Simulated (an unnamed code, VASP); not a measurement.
**WS2 in two plane-wave programs**

Wanted: the spread between two codes on one cell, functional and k mesh. The cell is taken from a series of runs on this material, whose earlier steps may have relaxed, scaled, displaced or heated it; both programs get it as it stands.

Method: plane waves, with VASP 6.6.1 beside it; PBEsol, in the unnamed code.

### 1. Starting point

The cell holds 3 atoms: 1 W and 2 S. Cell: a = 3.302 Å, b = 3.184 Å, c = 29.504 Å, α = 90.0°, β = 90.0°, γ = 121.2°. Vacuum lies along c.

Coordinates:

```xyz
3
Lattice="3.3016 0.0000 0.0000 -1.6508 2.7231 0.0000 0.0000 0.0000 29.5040" Properties=species:S:1:pos:R:3
W     0.0000    0.0000   10.0000
S     0.0000    1.8473   11.5464
S     1.6508    0.8758    8.4536
```

### 2. VASP: zone-centre phonons, PBEsol, pair 1

Second derivatives magnify differences that forces hide, and they need a tight electronic threshold.

Lines of VASP's logs that name or quote its potential files are left out.

Contents of INCAR:

```
SYSTEM = WS2
PREC = Accurate
ENCUT = 600
EDIFF = 1E-08
NELM = 120
ISMEAR = 1
SIGMA = 0.2
LREAL = .FALSE.
ALGO = Normal
GGA = PS
NBANDS = 15
LASPH = .TRUE.
LORBIT = 11
LWAVE = .FALSE.
LCHARG = .FALSE.
ISIF = 2
IBRION = 8
GGA_COMPAT = .FALSE.
NELMDL = -8
KPAR = 2
```

Contents of POSCAR:

```
WS2
1.0
    3.3015583850      0.0000000000      0.0000000000
   -1.6507791925      2.7230794605      0.0000000000
    0.0000000000      0.0000000000     29.5040000000
W S
1 2
Direct
    0.0000000000      0.0000000000      0.3389370933
    0.3391912754      0.6783825507      0.3913501351
    0.6608087246      0.3216174493      0.2865240515
```

Contents of KPOINTS:

```
Automatic mesh
0
Gamma
15 15 1
0 0 0
```

Potentials, in the order of the species: W and S (PBE family, release 64).

On the command line:

```sh
> mpirun -np 2 vasp_std
```

Numbers of over 12 decimals in the logs are rounded to 6 here.

The program printed:

```text
[banner, memory and clock lines left out]
running    2 mpi-ranks, on    1 nodes
 distrk:  each k-point on    1 cores,    2 groups
 distr:  one band on    1 cores,    1 groups

 POSCAR found type information on POSCAR W S
 POSCAR found :  2 types and       3 ions
|                                                                             |
|               ----> ADVICE to this user running VASP <----                  |
|                                                                             |
|     You enforced a specific xc type in the INCAR file but a different       |
|     [... a line on the potential file left out ...]
|     I HOPE YOU KNOW WHAT YOU ARE DOING!                                     |
|                                                                             |

 LDA part: xc-table for (Slater+PW92), standard interpolation
 POSCAR, INCAR and KPOINTS ok, starting setup
 FFT: planning ... GRIDC
 FFT: planning ... GRID_SOFT
 FFT: planning ... GRID
 WAVECAR not read
 entering main loop
       N       E                     dE             d eps       ncg     rms          rms(c)
DAV:   1     0.143753664615E+03    0.14375E+03   -0.60637E+03  1920   0.941E+02
DAV:   2    -0.590757269283E+01   -0.14966E+03   -0.13998E+03  3373   0.167E+02
DAV:   3    -0.253941620436E+02   -0.19487E+02   -0.19248E+02  2690   0.745E+01
DAV:   4    -0.258384772360E+02   -0.44432E+00   -0.44032E+00  2594   0.139E+01
DAV:   5    -0.258490945115E+02   -0.10617E-01   -0.10614E-01  2721   0.208E+00
DAV:   6    -0.258494855440E+02   -0.39103E-03   -0.39100E-03  2665   0.404E-01
DAV:   7    -0.258495017866E+02   -0.16243E-04   -0.16242E-04  2838   0.759E-02
DAV:   8    -0.258495025016E+02   -0.71505E-06   -0.71508E-06  2674   0.156E-02    0.266E+01
DAV:   9    -0.245945146166E+02    0.12550E+01   -0.40452E+00  2922   0.142E+01    0.118E+01
DAV:  10    -0.244823048144E+02    0.11221E+00   -0.18204E+00  2435   0.103E+01    0.644E+00
DAV:  11    -0.243276349189E+02    0.15467E+00   -0.27448E-01  2414   0.447E+00    0.980E-01
DAV:  12    -0.243275752292E+02    0.59690E-04   -0.48763E-02  2698   0.146E+00    0.406E-01
DAV:  13    -0.243257245505E+02    0.18507E-02   -0.69205E-03  2558   0.626E-01    0.202E-01
DAV:  14    -0.243256291983E+02    0.95352E-04   -0.79856E-04  2543   0.222E-01    0.721E-02
[...]
DAV:  24    -0.243258339944E+02   -0.47127E-05   -0.15920E-07  2450   0.105E-03    0.496E-04
DAV:  25    -0.243258351899E+02   -0.11955E-05   -0.13122E-08  2299   0.364E-04    0.194E-04
DAV:  26    -0.243258362563E+02   -0.10664E-05   -0.17880E-08  2029   0.424E-04    0.162E-04
DAV:  27    -0.243258365912E+02   -0.33488E-06   -0.39203E-09  2133   0.247E-04    0.100E-04
DAV:  28    -0.243258366721E+02   -0.80922E-07    0.17353E-10  2017   0.127E-04    0.950E-05
DAV:  29    -0.243258366821E+02   -0.10001E-07    0.79882E-10  1947   0.408E-05    0.560E-05
DAV:  30    -0.243258367004E+02   -0.18277E-07    0.73576E-10  1625   0.635E-05    0.302E-05
DAV:  31    -0.243258367046E+02   -0.41887E-08    0.83475E-10  1772   0.370E-05
   1 F= -.24325837E+02 E0= -.24326287E+02  d E =0.135208E-02
 Linear response reoptimize wavefunctions to high precision
DAV:   1    -0.243258367046E+02   -0.24102E-10    0.86892E-10  1919   0.148E-05
 Linear response DOF=           6
 Linear response progress:
  Degree of freedom:   1/  6
       N       E                     dE             d eps       ncg     rms          rms(c)
RMM:   1    -0.112392513322E+00   -0.11239E+00   -0.98818E-02  3659   0.180E+00
RMM:   2    -0.109269849471E+00    0.31227E-02   -0.33149E-03  3106   0.382E-01    0.135E-01
RMM:   3    -0.108954933325E+00    0.31492E-03   -0.27569E-04  3138   0.897E-02    0.765E-02
RMM:   4    -0.108926146415E+00    0.28787E-04   -0.24875E-04  3100   0.950E-02    0.105E-02
RMM:   5    -0.108940850076E+00   -0.14704E-04   -0.56676E-06  3400   0.157E-02    0.317E-03
RMM:   6    -0.108949706865E+00   -0.88568E-05   -0.28831E-07  3340   0.332E-03    0.978E-04
RMM:   7    -0.108950854771E+00   -0.11479E-05   -0.91488E-08  3380   0.131E-03    0.347E-04
RMM:   8    -0.108950886236E+00   -0.31466E-07   -0.21506E-09  3506   0.549E-04    0.109E-04
RMM:   9    -0.108950738242E+00    0.14799E-06   -0.29097E-09  3476   0.189E-04    0.568E-05
RMM:  10    -0.108950587087E+00    0.15116E-06    0.64449E-09  3436   0.742E-05    0.132E-05
RMM:  11    -0.108950593001E+00   -0.59136E-08   -0.17256E-08  3563   0.232E-05    0.602E-06
 first order change of Fermi-energy  -0.14109E-01
 force on displaced ion       1 direction 1 :  -7.313   0.000   0.000
 Linear response progress:
  Degree of freedom:   2/  6
       N       E                     dE             d eps       ncg     rms          rms(c)
RMM:   1    -0.112875008115E+00   -0.11288E+00   -0.99644E-02  3619   0.181E+00
RMM:   2    -0.109627190714E+00    0.32478E-02   -0.35057E-03  3093   0.381E-01    0.135E-01
RMM:   3    -0.109171984661E+00    0.45521E-03   -0.31659E-04  3112   0.952E-02    0.769E-02
RMM:   4    -0.109053467156E+00    0.11852E-03   -0.29157E-04  3094   0.102E-01    0.113E-02
RMM:   5    -0.109069809977E+00   -0.16343E-04   -0.55324E-06  3479   0.151E-02    0.618E-03
RMM:   6    -0.109083220582E+00   -0.13411E-04   -0.71144E-07  3318   0.496E-03    0.115E-03
RMM:   7    -0.109084194617E+00   -0.97404E-06   -0.80722E-08  3427   0.131E-03    0.523E-04
[...]
RMM:   3    -0.153651038325E+00    0.81069E-03   -0.67013E-04  3240   0.148E-01    0.119E-01
RMM:   4    -0.153501734077E+00    0.14930E-03   -0.58654E-04  3169   0.132E-01    0.341E-02
RMM:   5    -0.153587750916E+00   -0.86017E-04   -0.17781E-05  3359   0.246E-02    0.165E-02
RMM:   6    -0.153644481400E+00   -0.56730E-04   -0.80684E-06  3262   0.157E-02    0.654E-03
RMM:   7    -0.153626904802E+00    0.17577E-04   -0.43364E-07  3377   0.391E-03    0.222E-03
RMM:   8    -0.153628959740E+00   -0.20549E-05   -0.64432E-08  3356   0.115E-03    0.564E-04
RMM:   9    -0.153628055357E+00    0.90438E-06   -0.16967E-08  3431   0.474E-04    0.185E-04
RMM:  10    -0.153627583792E+00    0.47156E-06   -0.73767E-09  3411   0.182E-04    0.117E-04
RMM:  11    -0.153627356121E+00    0.22767E-06   -0.10994E-08  3415   0.337E-04    0.556E-05
RMM:  12    -0.153627374313E+00   -0.18192E-07   -0.13804E-08  3603   0.118E-04    0.456E-05
RMM:  13    -0.153627492510E+00   -0.11820E-06   -0.48431E-08  3626   0.185E-04    0.193E-05
RMM:  14    -0.153627451955E+00    0.40554E-07   -0.47658E-08  3686   0.599E-05    0.113E-05
RMM:  15    -0.153627434099E+00    0.17856E-07   -0.22538E-08  3800   0.728E-05    0.552E-06
RMM:  16    -0.153627428131E+00    0.59685E-08   -0.80301E-09  3788   0.386E-05    0.374E-06
 first order change of Fermi-energy  -0.51956E-03
 force on displaced ion       1 direction 3 :   0.000  -1.287 -24.998
 Linear response progress:
  Degree of freedom:   4/  6
       N       E                     dE             d eps       ncg     rms          rms(c)
RMM:   1    -0.952911021568E-01   -0.95291E-01    0.11475E-02  8141   0.210E+00
RMM:   2    -0.946796792293E-01    0.61142E-03   -0.24664E-03  5544   0.389E-01    0.133E-01
RMM:   3    -0.949346186647E-01   -0.25494E-03   -0.19372E-04  5500   0.795E-02    0.744E-02
RMM:   4    -0.952642642703E-01   -0.32965E-03   -0.11403E-04  5707   0.552E-02    0.144E-02
RMM:   5    -0.952000238170E-01    0.64240E-04   -0.61422E-06  6030   0.138E-02    0.501E-03
RMM:   6    -0.951834887149E-01    0.16535E-04   -0.35138E-07  6135   0.350E-03    0.291E-03
RMM:   7    -0.951938299102E-01   -0.10341E-04   -0.85330E-08  5994   0.148E-03    0.716E-04
RMM:   8    -0.951937910143E-01    0.38896E-07    0.18362E-08  6255   0.402E-04    0.288E-04
RMM:   9    -0.951933489160E-01    0.44210E-06    0.25827E-08  6308   0.946E-05    0.175E-04
RMM:  10    -0.951927861650E-01    0.56275E-06   -0.17471E-08  6024   0.873E-05    0.262E-05
RMM:  11    -0.951928495532E-01   -0.63388E-07   -0.43052E-08  6461   0.295E-05    0.576E-06
RMM:  12    -0.951928322412E-01    0.17312E-07    0.26900E-08  6185   0.192E-05    0.283E-06
RMM:  13    -0.951928084800E-01    0.23761E-07    0.10320E-08  6274   0.154E-05    0.190E-06
RMM:  14    -0.951928013112E-01    0.71688E-08   -0.77980E-09  5777   0.147E-05    0.845E-07
 first order change of Fermi-energy   0.75554E-02
 force on displaced ion       2 direction 1 :  -6.165   0.016  -0.017
 Linear response progress:
  Degree of freedom:   5/  6
       N       E                     dE             d eps       ncg     rms          rms(c)
RMM:   1    -0.939327719958E-01   -0.93933E-01    0.33129E-03  4593   0.208E+00
RMM:   2    -0.928827647611E-01    0.10500E-02   -0.24374E-03  3146   0.384E-01    0.126E-01
RMM:   3    -0.931366752431E-01   -0.25391E-03   -0.17911E-04  3125   0.753E-02    0.721E-02
RMM:   4    -0.934451081641E-01   -0.30843E-03   -0.92659E-05  3243   0.499E-02    0.153E-02
RMM:   5    -0.934253961539E-01    0.19712E-04   -0.68055E-06  3420   0.141E-02    0.900E-03
RMM:   6    -0.933751008490E-01    0.50295E-04   -0.24889E-06  3270   0.791E-03    0.242E-03
RMM:   7    -0.933762567970E-01   -0.11559E-05   -0.65956E-08  3515   0.152E-03    0.166E-03
RMM:   8    -0.933881554022E-01   -0.11899E-04   -0.12565E-07  3156   0.142E-03    0.499E-04
RMM:   9    -0.933874982474E-01    0.65715E-06   -0.17434E-08  3485   0.357E-04    0.202E-04
RMM:  10    -0.933868881116E-01    0.61014E-06   -0.23853E-08  3525   0.865E-05    0.828E-05
RMM:  11    -0.933863856619E-01    0.50245E-06   -0.25155E-08  3436   0.836E-05    0.207E-05
RMM:  12    -0.933863577502E-01    0.27912E-07   -0.60586E-08  3584   0.360E-05    0.147E-05
RMM:  13    -0.933862737940E-01    0.83956E-07    0.21942E-08  3536   0.520E-05    0.149E-05
RMM:  14    -0.933862897154E-01   -0.15921E-07   -0.27272E-08  3697   0.258E-05    0.790E-06
RMM:  15    -0.933863179013E-01   -0.28186E-07    0.25812E-08  3527   0.212E-05    0.345E-06
RMM:  16    -0.933863499888E-01   -0.32088E-07    0.36190E-08  3662   0.186E-05    0.193E-06
RMM:  17    -0.933863446266E-01    0.53623E-08    0.38276E-08  3335   0.153E-05    0.117E-06
 first order change of Fermi-energy  -0.52694E-01
 force on displaced ion       2 direction 2 :  -0.000  -7.090  -0.411
 Linear response progress:
  Degree of freedom:   6/  6
       N       E                     dE             d eps       ncg     rms          rms(c)
RMM:   1    -0.158642618428E+00   -0.15864E+00    0.19252E-02  4622   0.216E+00
RMM:   2    -0.155597356540E+00    0.30453E-02   -0.35108E-03  3122   0.440E-01    0.339E-01
RMM:   3    -0.155601473592E+00   -0.41171E-05   -0.44154E-04  3245   0.126E-01    0.240E-01
RMM:   4    -0.155819952863E+00   -0.21848E-03   -0.34922E-04  3208   0.888E-02    0.611E-02
RMM:   5    -0.155772428895E+00    0.47524E-04   -0.14561E-04  3202   0.594E-02    0.212E-02
RMM:   6    -0.155749548874E+00    0.22880E-04   -0.50032E-06  3347   0.135E-02    0.531E-03
RMM:   7    -0.155744280219E+00    0.52687E-05   -0.31970E-07  3469   0.294E-03    0.305E-03
RMM:   8    -0.155746220609E+00   -0.19404E-05   -0.33198E-08  3425   0.802E-04    0.160E-03
RMM:   9    -0.155748942850E+00   -0.27222E-05   -0.10325E-08  3399   0.606E-04    0.235E-04
RMM:  10    -0.155748672570E+00    0.27028E-06    0.98727E-09  3508   0.191E-04    0.168E-04
RMM:  11    -0.155748703896E+00   -0.31326E-07   -0.39940E-08  3506   0.136E-04    0.282E-05
RMM:  12    -0.155748919681E+00   -0.21578E-06   -0.61261E-08  3542   0.555E-05    0.159E-05
RMM:  13    -0.155749363146E+00   -0.44347E-06    0.46618E-08  3681   0.108E-04    0.184E-05
RMM:  14    -0.155749482089E+00   -0.11894E-06    0.70625E-08  3748   0.504E-05    0.901E-06
RMM:  15    -0.155749632056E+00   -0.14997E-06    0.33697E-09  3724   0.494E-05    0.765E-06
RMM:  16    -0.155749626359E+00    0.56969E-08    0.81055E-08  3662   0.320E-05    0.256E-06
 first order change of Fermi-energy  -0.29277E+00
 force on displaced ion       2 direction 3 :   0.000  -0.436 -14.418
 Linear response finished
```

Parts of OUTCAR (step 2):

```text
ion  position               nearest neighbor table
   1  0.000  0.000  0.339-   3 2.41   2 2.41   3 2.43   2 2.43   3 2.43   2 2.43
   2  0.339  0.678  0.391-   1 2.41   1 2.43   1 2.43
   3  0.661  0.322  0.287-   1 2.41   1 2.43   1 2.43

  LATTYP: Found a base centered orthorhombic cell.
 ALAT       =     3.3015583850
 B/A-ratio  =     1.6495721977
 C/A-ratio  =     8.9363859607

 Subroutine GETGRP returns: Found  4 space group operations
 (whereof  2 operations were pure point group operations)

The static configuration has the point symmetry C_1h.
 The point group associated with its full space group is C_2h.

 Found     64 irreducible k-points:

   k-points           NKPTS =     64   k-points in BZ     NKDIM =     64   number of bands    NBANDS=     15

   dimension x,y,z NGX =    28 NGY =   28 NGZ =  240
   dimension x,y,z NGXF=    56 NGYF=   56 NGZF=  480

   ENCUT  =  600.0 eV  44.10 Ry    6.64 a.u.   6.59  6.36 58.93*2*pi/ulx,y,z

   NELECT =      18.0000    total number of electrons

 k-points in reciprocal lattice and weights: Automatic mesh
   0.00000000  0.00000000  0.00000000       0.004
   0.06666667 -0.00000000  0.00000000       0.018
   0.13333333  0.00000000  0.00000000       0.018
   0.20000000  0.00000000  0.00000000       0.018
   0.26666667  0.00000000  0.00000000       0.018
   0.33333333 -0.00000000  0.00000000       0.018
   0.40000000 -0.00000000  0.00000000       0.018
   0.46666667  0.00000000  0.00000000       0.018
   0.00000000  0.06666667  0.00000000       0.009
[...]
0.00000000  0.46666667  0.00000000       0.009
   0.06666667  0.46666667  0.00000000       0.009

 average (electrostatic) potential at core
       1 -48.9459       2 -94.8619       3 -94.8619

  Total       -2.7588889      0.0497581     -0.0792255      0.0000000     -0.0100164      0.0000000
  in kB      -16.6642048      0.3005482     -0.4785371      0.0000000     -0.0605012      0.0000000
  external PRESSURE =      -5.6140646 kB  Pullay stress =       0.0000000 kB

  energy-cutoff  :      600.00
  volume of cell :      265.25
      direct lattice vectors                 reciprocal lattice vectors
     3.301558385  0.000000000  0.000000000     0.302887268  0.183615648  0.000000000
    -1.650779192  2.723079461  0.000000000     0.000000000  0.367231296  0.000000000
     0.000000000  0.000000000 29.504000000     0.000000000  0.000000000  0.033893709

 POSITION                                       TOTAL-FORCE (eV/Angst)
 -----------------------------------------------------------------------------------
      0.00000      0.00000     10.00000         0.000000     -0.000000      0.000000
      0.00000      1.84729     11.54639        -0.000000     -0.003213     -0.023024
      1.65078      0.87579      8.45361         0.000000      0.003213      0.023024
 -----------------------------------------------------------------------------------
    total drift:                               -0.000000     -0.000000      0.000012

 Eigenvectors and eigenvalues of the dynamical matrix
 ----------------------------------------------------

   1 f  =   11.362970 THz    71.395645 2PiTHz  379.027875 cm-1    46.993446 meV
             X         Y         Z           dx          dy          dz
      0.000000  0.000000 10.000000    -0.000000   -0.043853   -0.506555
      0.000000  1.847290 11.546394    -0.000000    0.051934    0.606665
      1.650779  0.875790  8.453606     0.000000    0.051934    0.606665

   2 f  =   11.158088 THz    70.108335 2PiTHz  372.193755 cm-1    46.146124 meV
             X         Y         Z           dx          dy          dz
      0.000000  0.000000 10.000000    -0.000000    0.000000    0.000000
      0.000000  1.847290 11.546394    -0.000000    0.020533    0.706809
      1.650779  0.875790  8.453606     0.000000   -0.020533   -0.706809

   3 f  =    8.296729 THz    52.129885 2PiTHz  276.749088 cm-1    34.312498 meV
             X         Y         Z           dx          dy          dz
      0.000000  0.000000 10.000000     0.000000   -0.000000    0.000000
      0.000000  1.847290 11.546394     0.000000    0.706809   -0.020533
      1.650779  0.875790  8.453606    -0.000000   -0.706809    0.020533

   4 f  =    8.127812 THz    51.068550 2PiTHz  271.114629 cm-1    33.613915 meV
             X         Y         Z           dx          dy          dz
      0.000000  0.000000 10.000000     0.000000    0.000000   -0.000000
      0.000000  1.847290 11.546394     0.707107   -0.000000    0.000000
      1.650779  0.875790  8.453606    -0.707107   -0.000000    0.000000

   5 f  =    7.230933 THz    45.433290 2PiTHz  241.197950 cm-1    29.904721 meV
             X         Y         Z           dx          dy          dz
      0.000000  0.000000 10.000000    -0.000000    0.506254   -0.043710
      0.000000  1.847290 11.546394    -0.000000   -0.606791    0.051993
      1.650779  0.875790  8.453606     0.000000   -0.606791    0.051993

   6 f  =    6.135063 THz    38.547735 2PiTHz  204.643661 cm-1    25.372569 meV
             X         Y         Z           dx          dy          dz
      0.000000  0.000000 10.000000     0.508216    0.000000   -0.000000
      0.000000  1.847290 11.546394    -0.608981   -0.000000    0.000000
      1.650779  0.875790  8.453606    -0.608981    0.000000   -0.000000

   7 f/i=    0.002324 THz     0.014600 2PiTHz    0.077509 cm-1     0.009610 meV
             X         Y         Z           dx          dy          dz
      0.000000  0.000000 10.000000     0.861229   -0.000000    0.000000
      0.000000  1.847290 11.546394     0.359363   -0.000000    0.000000
      1.650779  0.875790  8.453606     0.359363   -0.000000    0.000000

   8 f/i=    0.002386 THz     0.014990 2PiTHz    0.079581 cm-1     0.009867 meV
             X         Y         Z           dx          dy          dz
      0.000000  0.000000 10.000000     0.000000   -0.040225   -0.860155
      0.000000  1.847290 11.546394     0.000000   -0.016573   -0.359142
      1.650779  0.875790  8.453606     0.000000   -0.016573   -0.359142

   9 f/i=    0.005867 THz     0.036865 2PiTHz    0.195709 cm-1     0.024265 meV
             X         Y         Z           dx          dy          dz
      0.000000  0.000000 10.000000     0.000000    0.860329   -0.040317
      0.000000  1.847290 11.546394     0.000000    0.358933   -0.016464
      1.650779  0.875790  8.453606     0.000000    0.358933   -0.016464

 ELASTIC MODULI CONTR FROM IONIC RELAXATION (kBar)
 Direction    XX          YY          ZZ          XY          YZ          ZX
 --------------------------------------------------------------------------------
 XX        -200.1294   -112.7452   -275.2445     -0.0000     98.8218      0.0000
 YY        -112.7452   -214.0330   -273.4118      0.0000   -125.6696     -0.0000
 ZZ        -275.2445   -273.4118   -471.6097     -0.0000     -6.6744      0.0000
 XY          -0.0000      0.0000     -0.0000    -52.2529      0.0000    108.0500
 YZ          98.8218   -125.6696     -6.6744      0.0000   -267.2774     -0.0000
 ZX           0.0000     -0.0000      0.0000    108.0500     -0.0000   -223.4287
 --------------------------------------------------------------------------------
```

This run has no spin polarisation, so a moment on W, if there is one, isn't seen. The data set W keeps the semicore shell frozen, which is cheaper and a little less accurate.

(Continued in part 2 of 2.)

[Lines on the potential files, build, host, timing and source positions are cut from VASP's logs without a mark.]

[Logs are printed without paths, hosts, clocks, repeated set-up lines and the standing remarks that a program may print on its own settings, such as how far it seeks lower states.]

[Hosts, paths, dates, database ids (printed as entryN), source tags and the programs' standing remarks are cut or masked in the printed files.]

[VASP runs that did not converge can be left out without a line of their own.]
